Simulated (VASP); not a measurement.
```yaml
crystal:
  lattice:
    - [-3.12771, 3.12771, 3.12771]
    - [3.12771, -3.12771, 3.12771]
    - [3.12771, 3.12771, -3.12771]
  atoms:
    - { symbol: Cs, position: [0.00000, 0.00000, 0.00000] }
```

All values below come from r2SCAN meta-GGA, VASP's PBE PAW potentials (set 64) (plane waves; VASP). Run with 480 eV cut-off, 8×8×8 Γ-centred mesh, first-order Methfessel-Paxton smearing of 0.10 eV, potentials Cs_sv.

Each row applies one change to this cell, which was relaxed at other settings and keeps the small stress of the first row; at a fixed cut-off the stress holds a Pulay part, so it need not integrate to ΔE exactly. Stress is in GPa, positive when the cell is compressed.

```tsv
change	ΔE (meV/atom)	σxx	σyy	σzz	largest shear component, with its sign (GPa)	largest force (eV/Å)
none	0.0	0.02	0.02	0.02	0.00	0.000
isotropic strain of +1.5 %	0.5	-0.06	-0.06	-0.06	0.00	0.000
isotropic strain of +3.0 %	3.6	-0.13	-0.13	-0.13	0.00	0.000
uniaxial strain of +1.0 % along z	-0.2	-0.01	-0.01	0.00	0.00	0.000
```

Failed runs are left out, and for metals the shear rows, which the mesh's noise covers. The same noise covers the difference between σxx and σzz in the uniaxial row, so that row can't tell whether C11 exceeds C12, as it must in a stable cubic crystal.

The compound is Cs in the bcc structure.
